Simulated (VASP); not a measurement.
## Initial- and final-state core-level shifts of TaAu4

Which atoms of TaAu4 bind their core electrons more tightly, and does the hole change the order?

Calculated with VASP 6.6.1; PBEsol; plane waves and PAW (Au, Ta_pv), in the first sound run; inputs show where later runs differ.

Report form: the programs' logs are mostly left out.

## (1) The starting structure

The cell holds 20 atoms: 16 Au and 4 Ta. Cell: a = 6.620 Å, b = 5.733 Å, c = 23.362 Å, α = 90.0°, β = 90.0°, γ = 54.7°. It derives from Ta. Overlayer: added Au, how two layers, both faces. Regions: layer 1, 4 atoms (4 Au); layer 2, 4 atoms (4 Au); layer 3, 4 atoms (4 Ta); other layers, 8 atoms (8 Au). Vacuum lies along c.

## (2) Relaxation

The free atoms are relaxed first inside the given cell, which is kept (ISIF = 0), since core levels depend on the positions.

Input file INCAR:

```
SYSTEM = TaAu4
PREC = Normal
ENCUT = 330
EDIFF = 1E-05
NELM = 100
ISMEAR = 0
SIGMA = 0.1
LREAL = Auto
ALGO = Fast
GGA = PS
NBANDS = 136
LASPH = .TRUE.
LWAVE = .FALSE.
LCHARG = .FALSE.
KPAR = 2
NCORE = 4
IBRION = 2
NSW = 50
ISIF = 0
EDIFFG = -0.05
```

Input file POSCAR:

```
TaAu4
1.0
    6.6200000000      0.0000000000      0.0000000000
    3.3100000000      4.6810468915      0.0000000000
    0.0000000000      0.0000000000     23.3620937829
Au Ta
16 4
Selective dynamics
Direct
    0.0000000000      0.0000000000      0.7003693220  T T T
    0.5000000000      0.0000000000      0.7003693220  T T T
    0.0000000000      0.5000000000      0.7003693220  T T T
    0.5000000000      0.5000000000      0.7003693220  T T T
    0.7500000000      0.5000000000      0.6001846610  T T T
    0.2500000000      0.5000000000      0.6001846610  T T T
    0.7500000000      0.0000000000      0.6001846610  T T T
    0.2500000000      0.0000000000      0.6001846610  T T T
    0.7500000000      0.5000000000      0.3998153390  T T T
    0.2500000000      0.5000000000      0.3998153390  T T T
    0.7500000000      0.0000000000      0.3998153390  T T T
    0.2500000000      0.0000000000      0.3998153390  T T T
    0.0000000000      0.0000000000      0.2996306780  T T T
    0.5000000000      0.0000000000      0.2996306780  T T T
    0.0000000000      0.5000000000      0.2996306780  T T T
    0.5000000000      0.5000000000      0.2996306780  T T T
    0.0000000000      0.0000000000      0.5000000000  F F F
    0.5000000000      0.0000000000      0.5000000000  F F F
    0.0000000000      0.5000000000      0.5000000000  F F F
    0.5000000000      0.5000000000      0.5000000000  F F F
```

Input file KPOINTS:

```
Automatic mesh
0
Gamma
4 4 1
0 0 0
```

PAW data sets: Au and Ta_pv (PBE family, release 64).

The run is started by

```sh
$ mpirun -np 8 vasp_std
```

The job ended after 6.3 min (8 MPI ranks of AMD EPYC 7R43, shared host; peak memory 1.6 GiB).

The PAW data sets were made with PBE, which is usual practice but a small mismatch for other functionals. The run keeps the 8 symmetry operations of its start, so it cannot find a distortion of lower symmetry.

Relaxation path:

| step | energy less that of the first step (eV) | largest force (eV/Å) |
| --- | --- | --- |
| 1 | 0.0000 | 0.5220 |
| 2 | -0.1107 | 0.3642 |
| 3 | -0.2733 | 0.3576 |
| 4 | -0.2790 | 0.3764 |
| 5 | -0.3782 | 0.2954 |
| 6 | -0.4797 | 0.1483 |
| 7 | -0.4370 | 0.2491 |
| 8 | -0.5051 | 0.0566 |
| 9 | -0.5055 | 0.0494 |

The atoms that moved most (Å):

| atom | dx | dy | dz | length |
| --- | --- | --- | --- | --- |
| Au16 | 0.000 | 0.000 | 0.206 | 0.206 |
| Au15 | 0.000 | 0.000 | 0.206 | 0.206 |
| Au14 | 0.000 | 0.000 | 0.206 | 0.206 |
| Au13 | 0.000 | 0.000 | 0.206 | 0.206 |
| Au1 | 0.000 | 0.000 | -0.206 | 0.206 |
| Au2 | 0.000 | 0.000 | -0.206 | 0.206 |
| Au3 | 0.000 | 0.000 | -0.206 | 0.206 |
| Au4 | 0.000 | 0.000 | -0.206 | 0.206 |

The relaxed structure:

```xyz
20
Lattice="6.6200 0.0000 0.0000 3.3100 4.6810 0.0000 0.0000 0.0000 23.3621" Properties=species:S:1:pos:R:3
Au    0.0000    0.0000   16.1561
Au    3.3100    0.0000   16.1561
Au    1.6550    2.3405   16.1561
Au    4.9650    2.3405   16.1561
Au    6.6200    2.3405   13.8734
Au    3.3100    2.3405   13.8734
Au    4.9650    0.0000   13.8734
Au    1.6550    0.0000   13.8734
Au    6.6200    2.3405    9.4887
Au    3.3100    2.3405    9.4887
Au    4.9650    0.0000    9.4887
Au    1.6550    0.0000    9.4887
Au    0.0000    0.0000    7.2059
Au    3.3100    0.0000    7.2059
Au    1.6550    2.3405    7.2059
Au    4.9650    2.3405    7.2059
Ta    0.0000    0.0000   11.6810
Ta    3.3100    0.0000   11.6810
Ta    1.6550    2.3405   11.6810
Ta    4.9650    2.3405   11.6810
```

This step gave:

```yaml
free_energy_toten: -108.7630 eV
energy_at_zero_smearing: -108.7171 eV
fermi_energy: 1.618 eV
```

The forces on the free atoms are under 0.05 eV/Å.

## (3) Initial state

The cell without a hole gives, with ICORELEVEL = 1, the Kohn-Sham core levels of the initial state.

Input file INCAR:

```
SYSTEM = TaAu4
PREC = Normal
ENCUT = 330
EDIFF = 1E-05
NELM = 120
ISMEAR = 0
SIGMA = 0.1
LREAL = Auto
ALGO = Fast
GGA = PS
NBANDS = 136
LASPH = .TRUE.
LORBIT = 11
LWAVE = .FALSE.
LCHARG = .FALSE.
KPAR = 2
NCORE = 4
ICORELEVEL = 1
ISIF = 0
LVHAR = .TRUE.
```

Input file POSCAR:

```
TaAu4
1.0
    6.6200000000      0.0000000000      0.0000000000
    3.3100000000      4.6810468915      0.0000000000
    0.0000000000      0.0000000000     23.3620937829
Au Ta
16 4
Direct
    0.0000000000      0.0000000000      0.6915538349
    0.5000000000      0.0000000000      0.6915538349
    0.0000000000      0.5000000000      0.6915538349
    0.5000000000      0.5000000000      0.6915538349
    0.7500000000      0.5000000000      0.5938434345
    0.2500000000      0.5000000000      0.5938434345
    0.7500000000      0.0000000000      0.5938434345
    0.2500000000      0.0000000000      0.5938434345
    0.7500000000      0.5000000000      0.4061565655
    0.2500000000      0.5000000000      0.4061565655
    0.7500000000      0.0000000000      0.4061565655
    0.2500000000      0.0000000000      0.4061565655
    0.0000000000      0.0000000000      0.3084461651
    0.5000000000      0.0000000000      0.3084461651
    0.0000000000      0.5000000000      0.3084461651
    0.5000000000      0.5000000000      0.3084461651
    0.0000000000      0.0000000000      0.5000000000
    0.5000000000      0.0000000000      0.5000000000
    0.0000000000      0.5000000000      0.5000000000
    0.5000000000      0.5000000000      0.5000000000
```

KPOINTS is that of step 2.

The run is started by

```sh
$ mpirun -np 8 vasp_std
```

Elapsed: 68 s, on 8 MPI ranks; peak memory 1.6 GiB.

These are scalar-relativistic Kohn-Sham levels of the ground state, with no core hole, so they are not binding energies.

Numbers from this step:

```yaml
free_energy_toten: -108.7629 eV
fermi_energy: 1.619 eV
```

The two shallowest core shells; atoms whose shallowest level rounds to another's at 0.01 eV are left out. Core levels, by row:

| atom | shell | level below the Fermi level (eV) |
| --- | --- | --- |
| Au1 | 4f | 78.28 |
| Au1 | 5p | 56.53 |
| Au5 | 4f | 79.29 |
| Au5 | 5p | 57.51 |
| Ta17 | 5s | 68.21 |
| Ta17 | 4f | 20.07 |

## (4) Core hole, atom Au4

This step: final-state core hole with the electron kept at the Fermi level, PBEsol; plane waves and PAW (Au, Au, Ta_pv) (VASP 6.6.1).

A core electron of Au4 (4f) is moved to the Fermi level; this atom comes first in POSCAR as a species of its own.

Changes to INCAR since step 3:

```diff
@@ -12,3 +12,2 @@
 LASPH = .TRUE.
-LORBIT = 11
 LWAVE = .FALSE.
@@ -17,4 +16,7 @@
 NCORE = 4
-ICORELEVEL = 1
+ICORELEVEL = 2
+CLNT = 1
+CLN = 4
+CLL = 3
+CLZ = 1
 ISIF = 0
-LVHAR = .TRUE.
```

Changes to POSCAR since step 3:

```diff
@@ -5,5 +5,6 @@
     0.0000000000      0.0000000000     23.3620937829
-Au Ta
-16 4
+Au Au Ta
+1 15 4
 Direct
+    0.5000000000      0.5000000000      0.6915538349
     0.0000000000      0.0000000000      0.6915538349
@@ -11,3 +12,2 @@
     0.0000000000      0.5000000000      0.6915538349
-    0.5000000000      0.5000000000      0.6915538349
     0.7500000000      0.5000000000      0.5938434345
```

KPOINTS is that of step 3.

Potentials, in the order of the species: Au, Au and Ta_pv (PBE family, release 64).

The run is started by

```sh
$ mpirun -np 8 vasp_std
```

The job ended after 83 s (8 MPI ranks; peak memory 1.5 GiB).

This run has no spin polarisation.

This step gave:

| Item | Value |
| --- | --- |
| free energy (TOTEN) | -253.6099 eV |
| energy at zero smearing | -253.5723 eV |
| Fermi energy | 1.676 eV |

This is the reference for holes on Au.

## (5) Core hole, atom Au3

The same hole on the next atom.

INCAR is that of step 4.

Changes to POSCAR since step 4:

```diff
@@ -8,6 +8,6 @@
 Direct
-    0.5000000000      0.5000000000      0.6915538349
+    0.0000000000      0.5000000000      0.6915538349
     0.0000000000      0.0000000000      0.6915538349
     0.5000000000      0.0000000000      0.6915538349
-    0.0000000000      0.5000000000      0.6915538349
+    0.5000000000      0.5000000000      0.6915538349
     0.7500000000      0.5000000000      0.5938434345
```

KPOINTS is that of step 4.

The run is started by

```sh
$ mpirun -np 8 vasp_std
```

Elapsed: 82 s, on 8 MPI ranks; peak memory 1.5 GiB.

Against the hole on Au4 the energy differs by +0.00 eV.

## (6) Core hole, atom Au5

INCAR is that of step 5.

Changes to POSCAR since step 5:

```diff
@@ -8,7 +8,7 @@
 Direct
-    0.0000000000      0.5000000000      0.6915538349
+    0.7500000000      0.5000000000      0.5938434345
     0.0000000000      0.0000000000      0.6915538349
     0.5000000000      0.0000000000      0.6915538349
+    0.0000000000      0.5000000000      0.6915538349
     0.5000000000      0.5000000000      0.6915538349
-    0.7500000000      0.5000000000      0.5938434345
     0.2500000000      0.5000000000      0.5938434345
```

KPOINTS is that of step 5.

The run is started by

```sh
$ mpirun -np 8 vasp_std
```

It took 75 s on 8 MPI ranks; peak memory 1.5 GiB; 9.9 min of CPU time.

Against the hole on Au4 the energy differs by +0.78 eV.

## (7) Summary

This step: core-level shifts, PBEsol; plane waves and PAW (VASP 6.6.1).

No new run; the numbers come from the runs before.

A positive shift is a higher binding energy. Cost is wall time times ranks on a shared host. Core-level shifts:

| atom | region | shell | Kohn-Sham level below the Fermi level (eV) | initial-state shift (eV) | final-state shift (eV) | shifts are from | cost (core minutes) |
| --- | --- | --- | --- | --- | --- | --- | --- |
| Au4 | layer 1 | 4f | 78.28 | 0 | 0 | Au4 | 11.07 |
| Au3 | layer 1 | 4f | 78.28 | 0 | 9.00e-8 | Au4 | 10.93 |
| Au5 | layer 2 | 4f | 79.29 | 1.017 | 0.7752 | Au4 | 10 |

## (8) Summary of results

```
Au5 4f (layer 2), from Au4 : initial state +1.02 eV, final state +0.78 eV
```

What this shows: Against Au4, Au5 is shifted by +1.02 eV in the initial state and by +0.78 eV with the hole (energies extrapolated to zero smearing). Au3 has the level of the reference atom in both states, as equivalent sites do. Only these atoms were given a hole, so other sites aren't ranked. The difference of the two pictures holds the screening of the hole, but also the cell's limits: holes repeat 5.7 Å apart, and the electron from the core stays in the cell, where it moves the Fermi energy by -0.00 to +0.06 eV, less than the shifts themselves. Cell size, mesh and smearing weren't varied between the hole runs, and no dipole correction was applied to the slab. The other core electrons are frozen, spin-orbit splitting and multiplets are absent, and only shifts between atoms of one element are meaningful. Not tabulated here, as repeats of values shown or as unfit to read for their mesh, reference level or band range: core levels (core hole).

[Lines on the potential files, build, host, timing and source positions are cut from VASP's logs without a mark.]

[Logs are printed without paths, hosts, clocks, repeated set-up lines and the standing remarks that a program may print on its own settings, such as how far it seeks lower states.]

[Hosts, paths, dates, database ids (printed as entryN), source tags and the programs' standing remarks are cut or masked in the printed files.]
